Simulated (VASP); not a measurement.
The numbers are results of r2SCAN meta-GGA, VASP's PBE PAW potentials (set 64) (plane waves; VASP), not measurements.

VASP input:

File KPOINTS:
```
K-points
0
Gamma
  6 6 4
```

INCAR:
```
# general
SYSTEM  = GeTe2Pb
PREC    = Accurate
ENCUT   = 400   # plane-wave cut-off (eV)
LREAL   = F   # projection in real space or not
LASPH   = T   # aspherical one-centre terms

# electronic loop
EDIFF   = 1E-7   # SCF stop (eV)
NELM    = 100   # most electronic steps
ALGO    = Normal   # blocked Davidson
LMAXMIX = 4
LMIXTAU = T

# smearing
ISMEAR  = -5   # tetrahedra, Bloechl

# functional
METAGGA = R2SCAN

# ions
ISIF    = 2   # forces and stress, cell fixed

# output
LWAVE   = F
LCHARG  = F
LORBIT  = 11   # lm-projected
NEDOS   = 601
```

File POSCAR:
```
GeTe2Pb
1
    4.4737204716     0.0000000000     0.0000000000
    0.0000000000     4.4737204716    -0.0000000000
   -0.0000000000     0.0000000000     6.2241759911
Ge Te Pb
1 2 1
Direct
  0.0000000000   0.0000000000   0.0000000000
  0.0000000000   0.0000000000   0.5000000000
  0.5000000000   0.5000000000   0.0000000000
  0.5000000000   0.5000000000   0.5000000000
```

File KPOINTS_OPT:
```
k-points along high-symmetry lines
6
Line-mode
Reciprocal
  0.000000   0.000000   0.000000 ! GAMMA
  0.000000   0.500000   0.000000 ! X

  0.000000   0.500000   0.000000 ! X
  0.500000   0.500000   0.000000 ! M

  0.500000   0.500000   0.000000 ! M
  0.000000   0.000000   0.000000 ! GAMMA

  0.000000   0.000000   0.000000 ! GAMMA
  0.000000   0.000000   0.500000 ! Z

  0.000000   0.000000   0.500000 ! Z
  0.000000   0.500000   0.500000 ! R

  0.000000   0.500000   0.500000 ! R
  0.500000   0.500000   0.500000 ! A

  0.500000   0.500000   0.500000 ! A
  0.000000   0.000000   0.500000 ! Z

  0.000000   0.500000   0.000000 ! X
  0.000000   0.500000   0.500000 ! R

  0.500000   0.500000   0.000000 ! M
  0.500000   0.500000   0.500000 ! A
```

POTCAR, in this order: Ge_d Te Pb_d (PBE.64 set). Program: vasp_std.

What VASP printed:

**OUTCAR**
```
 ion  position               nearest neighbor table
   1  0.000  0.000  0.000-   2 3.11   2 3.11   3 3.16   3 3.16   3 3.16   3 3.16
   2  0.000  0.000  0.500-   1 3.11   1 3.11   4 3.16   4 3.16   4 3.16   4 3.16
   3  0.500  0.500  0.000-   4 3.11   4 3.11   1 3.16   1 3.16   1 3.16   1 3.16
   4  0.500  0.500  0.500-   3 3.11   3 3.11   2 3.16   2 3.16   2 3.16   2 3.16
  LATTYP: Found a simple tetragonal cell.
 ALAT       =     4.4737204716
 C/A-ratio  =     1.3912751211
 Subroutine PRICEL returns:
 Original cell was already a primitive cell.
 Subroutine GETGRP returns: Found 16 space group operations
The static configuration has the point symmetry D_4h.
The dynamic configuration has the point symmetry D_4h.
 Subroutine INISYM returns: Found 16 space group operations
 Subroutine IBZKPT returns following result:
 Found     30 irreducible k-points:

 Following reciprocal coordinates:
            Coordinates               Weight
  0.000000  0.000000  0.000000      1.000000
  0.166667  0.000000  0.000000      4.000000
  0.333333  0.000000  0.000000      4.000000
  0.500000  0.000000  0.000000      2.000000
  0.166667  0.166667  0.000000      4.000000
  0.333333  0.166667  0.000000      8.000000
  0.500000  0.166667  0.000000      4.000000
  0.333333  0.333333  0.000000      4.000000
  0.500000  0.333333  0.000000      4.000000
  0.500000  0.500000  0.000000      1.000000
  0.000000  0.000000  0.250000      2.000000
  0.166667  0.000000  0.250000      8.000000
  0.333333  0.000000  0.250000      8.000000
  0.500000  0.000000  0.250000      4.000000
  0.166667  0.166667  0.250000      8.000000
  0.333333  0.166667  0.250000     16.000000
  0.500000  0.166667  0.250000      8.000000
  0.333333  0.333333  0.250000      8.000000
  0.500000  0.333333  0.250000      8.000000
  0.500000  0.500000  0.250000      2.000000
  0.000000  0.000000  0.500000      1.000000
...
```

**OSZICAR**
```
       N       E                     dE             d eps       ncg     rms          rms(c)
DAV:   1     0.215146999144E+03    0.21515E+03   -0.17046E+04  1640   0.214E+03
DAV:   2    -0.876095523908E+02   -0.30276E+03   -0.29925E+03  1528   0.568E+02
DAV:   3    -0.126823498782E+03   -0.39214E+02   -0.38808E+02  1776   0.162E+02
DAV:   4    -0.128404585635E+03   -0.15811E+01   -0.15799E+01  1760   0.380E+01
DAV:   5    -0.128460869866E+03   -0.56284E-01   -0.56279E-01  2016   0.704E+00    0.511E+00
DAV:   6    -0.124487438702E+03    0.39734E+01   -0.18513E+00  1680   0.207E+01    0.385E+00
DAV:   7    -0.120729666443E+03    0.37578E+01   -0.13043E+00  1776   0.821E+00    0.161E+00
DAV:   8    -0.121468790320E+03   -0.73912E+00   -0.13836E+00  1560   0.576E+00    0.931E-01
DAV:   9    -0.121624933969E+03   -0.15614E+00   -0.14197E-01  1680   0.254E+00    0.792E-01
DAV:  10    -0.121609518670E+03    0.15415E-01   -0.11190E-02  1784   0.612E-01    0.540E-01
DAV:  11    -0.121639804210E+03   -0.30286E-01   -0.25907E-01  1584   0.269E+00    0.223E-01
DAV:  12    -0.121663990431E+03   -0.24186E-01   -0.17810E-02  1544   0.781E-01    0.197E-01
DAV:  13    -0.121668979485E+03   -0.49891E-02   -0.64166E-03  1664   0.455E-01    0.842E-02
DAV:  14    -0.121668327775E+03    0.65171E-03   -0.79703E-03  1696   0.600E-01    0.623E-02
DAV:  15    -0.121670558039E+03   -0.22303E-02   -0.24981E-03  1584   0.324E-01    0.187E-02
DAV:  16    -0.121670632112E+03   -0.74073E-04   -0.14335E-04  1848   0.864E-02    0.625E-03
DAV:  17    -0.121670686262E+03   -0.54150E-04   -0.30694E-05  1688   0.415E-02    0.705E-03
DAV:  18    -0.121670684293E+03    0.19689E-05   -0.28121E-06  1752   0.121E-02    0.474E-03
DAV:  19    -0.121670689644E+03   -0.53505E-05   -0.48058E-06  1592   0.157E-02    0.260E-03
DAV:  20    -0.121670690178E+03   -0.53413E-06   -0.12137E-06  1832   0.993E-03    0.842E-04
DAV:  21    -0.121670690335E+03   -0.15719E-06   -0.95766E-08  1072   0.250E-03    0.544E-04
DAV:  22    -0.121670690643E+03   -0.30799E-06   -0.25296E-07  1344   0.401E-03    0.302E-04
DAV:  23    -0.121670690656E+03   -0.12849E-07   -0.32838E-08   912   0.200E-03
   1 F= -.12167069E+03 E0= -.12167069E+03  d E =0.000000E+00
       N       E                     dE             ncg
       N       E                     dE             ncg
```

**OUTCAR**
```
------------------------ aborting loop because EDIFF is reached ----------------------------------------
  FORCE on cell =-STRESS in cart. coord.  units (eV):
  Direction    XX          YY          ZZ          XY          YZ          ZX
  --------------------------------------------------------------------------------------
  Total       -0.6632611     -0.6632611      1.2600499      0.0000000      0.0000000      0.0000000
  in kB       -8.5305215     -8.5305215     16.2061101      0.0000000      0.0000000      0.0000000
  external PRESSURE =      -0.2849776 kB  Pullay stress =       0.0000000 kB
  volume of cell :      124.57
      direct lattice vectors                 reciprocal lattice vectors
     4.473720472  0.000000000  0.000000000     0.223527600  0.000000000  0.000000000
     0.000000000  4.473720472  0.000000000     0.000000000  0.223527600  0.000000000
     0.000000000  0.000000000  6.224175991     0.000000000  0.000000000  0.160663837
 POSITION                                       TOTAL-FORCE (eV/Angst)
 -----------------------------------------------------------------------------------
      0.00000      0.00000      0.00000         0.000000      0.000000      0.000000
      0.00000      0.00000      3.11209         0.000000      0.000000      0.000000
      2.23686      2.23686      0.00000         0.000000      0.000000      0.000000
      2.23686      2.23686      3.11209         0.000000      0.000000      0.000000
 -----------------------------------------------------------------------------------
    total drift:                                0.000000      0.000000      0.000000
  FREE ENERGIE OF THE ION-ELECTRON SYSTEM (eV)
  ---------------------------------------------------
  free  energy   TOTEN  =      -121.6706906558 eV

  energy  without entropy=     -121.6706906558  energy(sigma->0) =     -121.67069066

 total charge

# of ion       s       p       d       tot
------------------------------------------
    1        1.329   0.675   9.993  11.996
    2        1.379   2.033   0.024   3.435
    3        1.381   1.990   0.023   3.394
    4        1.448   0.615   9.833  11.897
--------------------------------------------------
tot          5.537   5.313  19.872  30.723
```
(Selected blocks of OUTCAR.)

### OUTCAR
```
 val. band max:        5.6257321725   @ k =   0.5000   0.0000   0.5000

 cond. band min:       5.8341968848   @ k =   0.5000   0.0000   0.5000


 Fermi energy:         5.6500274090

 k-point     1 :       0.0000    0.0000    0.0000
  band No.  band energies     occupation
      1     -20.3526      2.00000
      2     -20.3505      2.00000
      3     -20.3464      2.00000
      4     -20.3424      2.00000
      5     -20.3424      2.00000
      6     -12.0626      2.00000
      7     -12.0004      2.00000
      8     -11.9950      2.00000
      9     -11.9660      2.00000
     10     -11.9660      2.00000
     11      -7.4761      2.00000
     12      -5.4934      2.00000
     13      -2.1601      2.00000
     14      -0.0112      2.00000
     15       0.2979      2.00000
     16       2.1259      2.00000
     17       2.1259      2.00000
     18       3.6303      2.00000
     19       3.8219      2.00000
     20       3.8219      2.00000
     21       8.7755      0.00000
     22       8.9700      0.00000
     23       8.9700      0.00000
     24       9.4275      0.00000

 k-point     2 :       0.1667    0.0000    0.0000
  band No.  band energies     occupation
      1     -20.3528      2.00000
      2     -20.3503      2.00000
      3     -20.3463      2.00000
      4     -20.3425      2.00000
      5     -20.3424      2.00000
      6     -12.0572      2.00000
      7     -12.0067      2.00000
      8     -11.9902      2.00000
      9     -11.9682      2.00000
     10     -11.9658      2.00000
     11      -7.3026      2.00000
     12      -5.4424      2.00000
     13      -2.5713      2.00000
     14      -0.6323      2.00000
     15       0.4760      2.00000
     16       2.3623      2.00000
     17       2.5368      2.00000
     18       3.3536      2.00000
     19       4.0178      2.00000
     20       4.3410      2.00000
     21       8.0004      0.00000
     22       8.0380      0.00000
     23       9.3888      0.00000
     24       9.5118      0.00000
...
```

Unless said otherwise, spin-orbit coupling is left out, though it shifts the bands of the heavy elements here.

The structure comes from a computed database's GeTe2Pb entry (P4/mmm); how it stands against other phases isn't given here. It was relaxed first, but the cell is not at equilibrium for this run's settings: a sizeable stress remains, tensile in plane and compressive along c, and only its mean, the pressure, is near zero. The forces vanish by symmetry, and the band energies are those of this strained cell.
